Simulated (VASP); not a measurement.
Level of theory: PBE GGA, VASP's PBE PAW potentials (set 64) (plane waves; VASP).

A VASP calculation is set up with these files.

POSCAR:
```
MgSe
5.5036660
  0.0000000000   0.4999999977   0.4999999977
  0.4999999977   0.0000000000   0.4999999977
  0.4999999977   0.4999999977   0.0000000000
Mg Se
1 1
direct
  0.0000000000   0.0000000000   0.0000000000
  0.5000000000   0.5000000000   0.5000000000
```

**INCAR**
```
# general
SYSTEM  = MgSe
PREC    = Accurate
ENCUT   = 400
LREAL   = .FALSE.
LASPH   = .TRUE.
NBANDS  = 24

# electronic loop
EDIFF   = 1E-7
NELM    = 100
ALGO    = Normal
LMAXMIX = 4

# smearing
ISMEAR  = 0
SIGMA   = 0.01

# functional
GGA     = PE

# output
LWAVE   = .FALSE.
LCHARG  = .FALSE.
NEDOS   = 1001

# other
LOPTICS = .TRUE.
CSHIFT  = 0.1
```

### KPOINTS
```
Automatic mesh
0
Gamma
15 15 15
0 0 0
```

POTCAR, in this order: Mg Se (PBE.64 set). Program: vasp_std.

Question: Estimate the energy per atom (σ→0).

Answer: 
```
Quantity                       Result
---------------------  --------------
energy per atom (σ→0)  -3.745 eV/atom
```

OSZICAR:
```
...
DAV:   8    -0.749089816021E+01    0.39788E-03   -0.91145E-03  6840   0.276E-01    0.290E-01
DAV:   9    -0.749077267856E+01    0.12548E-03   -0.35788E-04  7088   0.507E-02    0.118E-01
DAV:  10    -0.749078460324E+01   -0.11925E-04   -0.55437E-05  7256   0.193E-02    0.330E-02
DAV:  11    -0.749078418513E+01    0.41811E-06   -0.30272E-06  7064   0.449E-03    0.859E-03
DAV:  12    -0.749078448892E+01   -0.30379E-06   -0.55094E-07  7280   0.194E-03    0.110E-03
DAV:  13    -0.749078446366E+01    0.25258E-07   -0.66853E-09  4344   0.270E-04
   1 F= -.74907845E+01 E0= -.74907845E+01  d E =-.585144E-12
 imaginary and real dielectric function
```

The compound is MgSe in the rock salt structure. It was relaxed first.
